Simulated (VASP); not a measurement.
Computed with PBEsol GGA, VASP's PBE PAW potentials (set 64) (plane waves; VASP).

Input for VASP

File POSCAR:
```
BaTiO3
1.0
  4.0080567871   0.0000000000   0.0000000000
  0.0000000000   4.0083374008   0.0000000000
  0.0000000000   0.0000000000   4.0134006829
Ba Ti O
1 1 3
Direct
  0.0000000000   0.0000000000   0.0033476083
  0.5000000000   0.5000000000   0.5177096760
  0.5000000000   0.5000000000   0.9786154394
  0.0000000000   0.5000000000   0.4884008430
  0.5000000000   0.0000000000   0.4883024334
```

### KPOINTS
```
K-points
0
Gamma
6 6 6
```

**INCAR**
```
! general
SYSTEM               =  BaTiO3
PREC                 =  Accurate
ENCUT                =  620
LREAL                =  F
LASPH                =  T

! electronic loop
EDIFF                =  1E-6
NELM                 =  100
ALGO                 =  Normal
LMAXMIX              =  4

! smearing
ISMEAR               =  0
SIGMA                =  0.05

! functional
GGA                  =  PS

! ions
IBRION               =  2
NSW                  =  30
ISIF                 =  3
EDIFFG               =  -0.01

! output
LWAVE                =  F
LCHARG               =  F

! other
LATTICE_CONSTRAINTS  =  .FALSE. .FALSE. .TRUE.
```

POTCAR, in this order: Ba_sv Ti_sv O (PBE.64 set). Program: vasp_std.

Output

File OSZICAR:
```
       N       E                     dE             d eps       ncg     rms          rms(c)
DAV:   1     0.497154265889E+03    0.49715E+03   -0.23535E+04  3072   0.206E+03
DAV:   2     0.474188447599E+01   -0.49241E+03   -0.48437E+03  3688   0.533E+02
DAV:   3    -0.496588802213E+02   -0.54401E+02   -0.52938E+02  4472   0.159E+02
DAV:   4    -0.520811836611E+02   -0.24223E+01   -0.24209E+01  4504   0.313E+01
DAV:   5    -0.521645344646E+02   -0.83351E-01   -0.83346E-01  4320   0.440E+00    0.235E+01
DAV:   6    -0.422033226206E+02    0.99612E+01   -0.69533E+01  4776   0.768E+01    0.102E+01
DAV:   7    -0.421657288268E+02    0.37594E-01   -0.11435E+01  3936   0.247E+01    0.669E+00
DAV:   8    -0.420018244734E+02    0.16390E+00   -0.13864E+00  4144   0.116E+01    0.238E+00
DAV:   9    -0.420076869133E+02   -0.58624E-02   -0.20009E-01  3656   0.329E+00    0.103E+00
DAV:  10    -0.420005911641E+02    0.70957E-02   -0.85779E-02  4176   0.260E+00    0.511E-01
DAV:  11    -0.419979095261E+02    0.26816E-02   -0.25802E-02  4448   0.116E+00    0.139E-01
DAV:  12    -0.419976214563E+02    0.28807E-03   -0.20774E-03  3704   0.430E-01    0.378E-02
DAV:  13    -0.419977330623E+02   -0.11161E-03   -0.10942E-03  4200   0.294E-01    0.883E-02
DAV:  14    -0.419976145559E+02    0.11851E-03   -0.56893E-04  4096   0.186E-01    0.802E-03
DAV:  15    -0.419976157390E+02   -0.11831E-05   -0.20042E-05  3776   0.308E-02    0.466E-03
DAV:  16    -0.419976165868E+02   -0.84775E-06   -0.41219E-06  3240   0.183E-02
   1 F= -.41997617E+02 E0= -.41997617E+02  d E =-.419976E+02
```

### OUTCAR
```
------------------------ aborting loop because EDIFF is reached ----------------------------------------
  FORCE on cell =-STRESS in cart. coord.  units (eV):
  Direction    XX          YY          ZZ          XY          YZ          ZX
  --------------------------------------------------------------------------------------
  Total       -1.2101499     -1.2165933      0.0127140      0.0000000      0.0000000      0.0000000
  in kB      -30.0703912    -30.2305005      0.3159233      0.0000000      0.0000000      0.0000000
  external PRESSURE =     -19.9949895 kB  Pullay stress =       0.0000000 kB
  volume of cell :       64.48
      direct lattice vectors                 reciprocal lattice vectors
     4.008056787  0.000000000  0.000000000     0.249497463  0.000000000  0.000000000
     0.000000000  4.008337401  0.000000000     0.000000000  0.249479996  0.000000000
     0.000000000  0.000000000  4.013400683     0.000000000  0.000000000  0.249165254
 POSITION                                       TOTAL-FORCE (eV/Angst)
 -----------------------------------------------------------------------------------
      0.00000      0.00000      0.01344         0.000000      0.000000     -0.005641
      2.00403      2.00417      2.07778         0.000000      0.000000      0.001530
      2.00403      2.00417      3.92758         0.000000      0.000000     -0.006340
      0.00000      2.00417      1.96015         0.000000      0.000000      0.004103
      2.00403      0.00000      1.95975         0.000000      0.000000      0.006348
 -----------------------------------------------------------------------------------
    total drift:                                0.000000      0.000000     -0.000263
  FREE ENERGIE OF THE ION-ELECTRON SYSTEM (eV)
  ---------------------------------------------------
  free  energy   TOTEN  =       -41.9976165868 eV

  energy  without entropy=      -41.9976165868  energy(sigma->0) =      -41.99761659

 reached required accuracy - stopping structural energy minimisation
```
(Selected blocks of OUTCAR.)

The compound is BaTiO3 in the tetragonal perovskite structure. This bulk cell, without surfaces, stands for a film held at an in-plane strain of +1 % and +1 %. Symmetry keeps the polar shifts of the atoms along z, so in-plane polarisation, which tensile strain favours, was not tried, and a lower state may exist.
